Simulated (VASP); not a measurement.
Given:

```yaml
crystal:
  lattice:
    - [4.37559, 0.00000, 0.00000]
    - [0.00000, 4.37559, 0.00000]
    - [0.00000, 0.00000, 2.83152]
  atoms:
    - { symbol: Mn, position: [0.00000, 0.00000, 0.00000], spin: 2.4 }
    - { symbol: Mn, position: [0.50000, 0.50000, 0.50000], spin: -2.4 }
    - { symbol: O, position: [0.30343, 0.30343, 0.00000] }
    - { symbol: O, position: [0.80343, 0.19657, 0.50000] }
    - { symbol: O, position: [0.19657, 0.80343, 0.50000] }
    - { symbol: O, position: [0.69657, 0.69657, 0.00000] }
```

Level of theory: AM05 GGA, VASP's PBE PAW potentials (set 64) (plane waves; VASP 6.6.1). Run with 520 eV cut-off, 8×8×12 Γ-centred mesh, tetrahedra with Blöchl corrections, potentials Mn_pv O.

The cores are frozen, which limits the accuracy of field gradients.

### Question
Give the principal components of the electric field gradient (V/Å²) and the asymmetry η at each nucleus. Order the axes so that |Vzz| ≥ |Vxx| ≥ |Vyy|, with η = (Vyy − Vxx)/Vzz.

### Answer

```csv
atom,Vxx,Vyy,Vzz,η
Mn1,-7.3,-1.2,8.5,0.71
Mn2,-7.3,-1.2,8.5,0.71
O3,59.5,22.9,-82.3,0.45
O4,59.5,22.9,-82.3,0.45
O5,59.5,22.9,-82.3,0.45
O6,59.5,22.9,-82.3,0.45
```

The compound is MnO2 in the rutile structure. It was relaxed first.
